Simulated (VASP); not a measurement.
Computed with PBE GGA, VASP's PBE PAW potentials (set 64) (plane waves; VASP).

VASP input:

**KPOINTS**
```
Automatic mesh
0
Gamma
6 6 6
0 0 0
```

### INCAR
```
! general
SYSTEM = Li3N
PREC   = Accurate
ENCUT  = 600
LREAL  = .False.
LASPH  = .True.

! electronic loop
EDIFF  = 1E-7
NELM   = 100
ALGO   = Normal

! smearing
ISMEAR = 0
SIGMA  = 0.05

! functional
GGA    = PE

! ions
ISIF   = 2

! output
LWAVE  = .False.
LCHARG = .False.
```

### POSCAR
```
Li3N
1.0
  1.7890707709  -3.0987617416   0.0000000000
  1.7890707709   3.0987617416   0.0000000000
  0.0000000000   0.0000000000   3.8082072587
Li N
3 1
Cart
  1.7890707709   1.0329226464   3.8082072587
  1.7890707709  -1.0329226464   0.0000000000
  0.0000000000   0.0000000000   1.9041036293
  0.0000000000   0.0000000000   0.0000000000
```

POTCAR, in this order: Li_sv N (PBE.64 set). Program: vasp_std.

Task: What does the run give for the energy per atom (σ→0), pressure?

Result: 
- energy per atom (σ→0): -3.902 eV/atom
- pressure: 2.60 GPa

OSZICAR:
```
...
DAV:   9    -0.156085666712E+02    0.10687E-01   -0.47179E-02   778   0.155E+00    0.338E-01
DAV:  10    -0.156094562720E+02   -0.88960E-03   -0.32413E-03   810   0.398E-01    0.681E-02
DAV:  11    -0.156093888016E+02    0.67470E-04   -0.10716E-03   825   0.174E-01    0.317E-02
DAV:  12    -0.156093966112E+02   -0.78096E-05   -0.13516E-04   767   0.707E-02    0.116E-02
DAV:  13    -0.156093911799E+02    0.54313E-05   -0.28132E-05   831   0.302E-02    0.138E-03
DAV:  14    -0.156093914824E+02   -0.30254E-06   -0.10615E-06   873   0.914E-03    0.100E-03
DAV:  15    -0.156093914671E+02    0.15320E-07   -0.15500E-07   508   0.247E-03
   1 F= -.15609391E+02 E0= -.15609391E+02  d E =-.212941E-16
```

The compound is Li3N in the alpha structure. This cell was strained or had an atom moved on purpose.
